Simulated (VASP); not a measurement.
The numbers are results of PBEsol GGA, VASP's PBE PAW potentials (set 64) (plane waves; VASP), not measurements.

Input for VASP

KPOINTS:
```
k-points along high-symmetry lines
12
Line-mode
Reciprocal
  0.000000   0.000000   0.000000 ! GAMMA
 -0.500000  -0.500000  -0.500000 ! T

 -0.500000  -0.500000  -0.500000 ! T
 -0.235705  -0.764295  -0.500000 ! H_2

  0.235705  -0.500000  -0.235705 ! H_0
  0.000000  -0.500000   0.000000 ! L

  0.000000  -0.500000   0.000000 ! L
  0.000000   0.000000   0.000000 ! GAMMA

  0.000000   0.000000   0.000000 ! GAMMA
  0.367853  -0.367853   0.000000 ! S_0

  0.000000  -0.632147  -0.367853 ! S_2
  0.000000  -0.500000  -0.500000 ! F

  0.000000  -0.500000  -0.500000 ! F
  0.000000   0.000000   0.000000 ! GAMMA
```

INCAR:
```
# general
SYSTEM  = LiTaO3
PREC    = Accurate
ENCUT   = 520
LREAL   = .FALSE.
LASPH   = .TRUE.
ICHARG  = 11

# electronic loop
EDIFF   = 1E-7
NELM    = 100
ALGO    = Normal
LMAXMIX = 6

# smearing
ISMEAR  = 0
SIGMA   = 0.05

# functional
GGA     = PS

# output
LWAVE   = .FALSE.
LCHARG  = .FALSE.
LORBIT  = 11
```

### POSCAR
```
LiTaO3
9.1886160
  0.2798684623   0.1615821763   0.5000000163
 -0.2798684623   0.1615821763   0.5000000163
  0.0000000000  -0.3231642438   0.5000000164
Li Ta O
2 2 6
Cartesian
  0.0000000000   0.0000000780   1.0758069123
 -0.0000000000   0.0000000236   0.3258068878
 -0.0000000000   0.0000000002   0.0020917808
  0.0000000000   0.0000000545   0.7520918053
  0.1096662872   0.1435152930   0.6466069684
 -0.1791209864   0.0232162191   0.6466069684
  0.0694546993  -0.1667313715   0.6466069684
 -0.0694546993   0.1564329267   0.8966069766
  0.1702021752  -0.0180668289   0.8966069766
 -0.1007474759  -0.1383659028   0.8966069766
```

POTCAR, in this order: Li_sv Ta_pv O (PBE.64 set). Program: vasp_std. Read from the step before: CHGCAR.

Problem. What will the output report for the number of irreducible k-points (NKPTS), number of bands (NBANDS), largest plane-wave count, number of space-group operations, FFT grid (NGX, NGY, NGZ)?

Solution. 
The number of irreducible k-points (NKPTS) is 84 and the number of bands (NBANDS) comes out as 38. The largest plane-wave count is 2886. The number of space-group operations is 6 and the FFT grid (NGX, NGY, NGZ) comes out as 42 × 42 × 42.

The structure comes from a computed database's LiTaO3 entry (R3c); how it stands against other phases isn't given here. It was relaxed first.
